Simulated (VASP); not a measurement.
Computed with PBE GGA with D3 dispersion (Becke-Johnson damping), VASP's PBE PAW potentials (set 64) (plane waves; VASP 6.6.1).

VASP ran on this input.

### POSCAR
```
WSe2 slab of WSe2/Al
1
    5.6811260000     0.0000000000     0.0000000000
   -2.8405630000     4.9200000000     0.0000000000
    0.0000000000     0.0000000000    18.3436800000
W Se
3 6
Direct
  0.3333330000   0.0000000000   0.5000000000
  0.6666670000   0.6666670000   0.5000000000
  1.0000000000   0.3333330000   0.5000000000
  0.3333330000   0.3333330000   0.5911400000
  0.3333330000   0.3333330000   0.4088600000
  0.6666670000   0.0000000000   0.5911400000
  0.6666670000   0.0000000000   0.4088600000
  0.0000000000   0.6666670000   0.5911400000
  1.0000000000   0.6666670000   0.4088600000
```

### INCAR
```
! general
SYSTEM   =  WSe2 slab of WSe2/Al
PREC     =  Normal
ENCUT    =  350
LREAL    =  Auto
LASPH    =  .TRUE.
SYMPREC  =  1E-4

! electronic loop
EDIFF    =  1E-5
NELM     =  100
NELMIN   =  4
ALGO     =  Normal
LMAXMIX  =  6

! smearing
ISMEAR   =  0
SIGMA    =  0.05

! functional
GGA      =  PE
IVDW     =  12

! ions
IBRION   =  2
NSW      =  70
ISIF     =  2
EDIFFG   =  -0.03

! output
LWAVE    =  .TRUE.
LCHARG   =  .FALSE.

! other
LDIPOL   =  .TRUE.
IDIPOL   =  3
DIPOL    =  0.5 0.5 0.5
```

**KPOINTS**
```
Automatic
0
G
  5 5 1
0 0 0
```

POTCAR, in this order: W Se (PBE.64 set). Program: vasp_std.

### Question
What will the output report for the number of irreducible k-points (NKPTS), largest plane-wave count, number of space-group operations, FFT grid (NGX, NGY, NGZ)?

### Answer

```json
{
  "number of irreducible k-points (NKPTS)": "5",
  "largest_plane_wave_count": "7649",
  "number_of_space_group_operations": "12",
  "FFT grid (NGX, NGY, NGZ)": "28 × 28 × 84"
}
```

The cell is a thin slab with vacuum, built from WSe2 (2H layered).
